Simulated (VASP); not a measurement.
Given:

```
W2C
1.0
    3.05475     0.00000     0.00000
   -1.52737     2.64549     0.00000
    0.00000     0.00000     4.65452
C W
1 2
Direct
  0.00000   0.00000   0.00000
  0.33333   0.66667   0.25414
  0.66667   0.33333   0.74586
```

All values below come from r2SCAN meta-GGA with spin-orbit coupling, VASP's PBE PAW potentials (set 64) (plane waves; VASP 6.6.1). Settings: 520 eV cut-off, 10×10×6 Γ-centred mesh, Gaussian smearing of 0.050 eV, potentials C W_sv.

Which forces act on the atoms, in eV/Å?

| atom | Fx | Fy | Fz |
|---|---|---|---|
| C1 | 0.000 | 0.000 | 0.000 |
| W2 | 0.000 | 0.000 | 0.113 |
| W3 | 0.000 | 0.000 | -0.113 |

Give the stress tensor in GPa (positive for a compressed cell).

```
0.91  0.00  0.00
0.00  0.91  0.00
0.00  0.00  0.61
```
The pressure is its mean diagonal, 0.81 GPa.

The structure was generated: W2C was put into the CdI2 type (P-3m1), which need not be its known phase. It was relaxed first, which changed the volume by -12 %.
